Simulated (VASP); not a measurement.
A run of VASP 6.6.1 is set up as follows.

INCAR

```
SYSTEM = Be27Cl
  ALGO = Fast
  EDIFF = 1E-6
  ENCUT = 520
  GGA = PE
  ISIF = 2
  ISMEAR = 0
  IVDW = 12
  LASPH = .True.
  LCHARG = .False.
  LREAL = Auto
  LWAVE = .False.
  NBANDS = 50
  NELM = 60
  PREC = Accurate
  SIGMA = 0.15
```

Contents of KPOINTS:

```
k-points
0
Gamma
  4 4 1
  0 0 0
```

POSCAR

```
Be27Cl
1.0
    6.8700000000      0.0000000000      0.0000000000
    3.4350000000      5.9495950000      0.0000000000
    0.0000000000      0.0000000000     16.5884300000
Be Cl
27 1
Direct
    0.0000000000      0.0000000000      0.0602829804
    0.3333333333      0.0000000000      0.0602829804
    0.6666666667      0.0000000000      0.0602829804
    0.0000000280      0.3333332773      0.0602829804
    0.3333333613      0.3333332773      0.0602829804
    0.6666666947      0.3333332773      0.0602829804
   -0.0000000280      0.6666667227      0.0602829804
    0.3333333053      0.6666667227      0.0602829804
    0.6666666387      0.6666667227      0.0602829804
   -0.1171497242      0.2142374397      0.1696571647
    0.2331732317      0.2168043371      0.1680061947
    0.5460031068      0.2352185317      0.1693997563
   -0.1177723198      0.5717859787      0.1712705181
    0.2112772974      0.5478946046      0.1713977754
    0.5680274122      0.5503841858      0.1675280301
   -0.0991424560      0.8840633690      0.1653291481
    0.2128588378      0.9061126009      0.1685122100
    0.5466980554      0.8874362036      0.1679612236
   -0.0052039389     -0.0039111906      0.2749292730
    0.3381844869     -0.0122292358      0.2781163136
    0.6736645053     -0.0032076133      0.2719501484
   -0.0180673098      0.3426239937      0.2773787513
    0.3420852903      0.3414824034      0.2805346256
    0.6640852641      0.3363622230      0.2765224316
   -0.0089941619      0.6837411622      0.2745270649
    0.3329067012      0.6702689847      0.2742868976
    0.6599645404      0.6714307444      0.2766480613
    0.1892185215      0.2814179789      0.3783608214
```

Potentials or basis: VASP PAW PBE potentials, release 64 (Be, Cl).

Run with:

```sh
$ cat potpaw_PBE.64/Be/POTCAR potpaw_PBE.64/Cl/POTCAR > POTCAR
$ mpirun -np 1 vasp_std > vasp.out
```

**Question.** Estimate the dispersion energy per atom.

**Answer.** -0.225 eV.

**Question.** What does it give for the largest force?

**Answer.** 0.434 eV/Å.

Forces in eV/Å, atoms in the order of the input:
```
Be   0.215  0.170 -0.099
Be   0.002 -0.012  0.067
Be  -0.189  0.145  0.087
Be  -0.175  0.101  0.111
Be   0.102  0.059  0.057
Be   0.012 -0.053 -0.194
Be  -0.011 -0.248  0.022
Be  -0.164 -0.008  0.063
Be   0.157 -0.009 -0.140
Be   0.011  0.009  0.004
Be  -0.013  0.020 -0.027
Be  -0.001 -0.010  0.001
Be   0.003 -0.004 -0.016
Be   0.015  0.015 -0.012
Be  -0.003  0.006  0.008
Be  -0.003  0.015 -0.014
Be   0.006  0.014  0.035
Be   0.001  0.019  0.033
Be  -0.022  0.008  0.000
Be   0.008  0.047  0.095
Be   0.027  0.012 -0.005
Be   0.000  0.035 -0.011
Be   0.002  0.035  0.001
Be   0.001  0.013  0.012
Be   0.003  0.023 -0.030
Be  -0.002  0.010  0.024
Be   0.015  0.009  0.024
Cl   0.003 -0.423 -0.098
```

Caveat: an odd number of electrons without spin polarisation forces a metal; a magnetic or distorted state may lie lower.

Cost: the PBE+D3(BJ) single point behind this (28 atoms in its input) took 16 min of wall time on one MPI rank of Intel Xeon Platinum 8259CL (Skylake/Cascade Lake). The host was shared with other jobs.
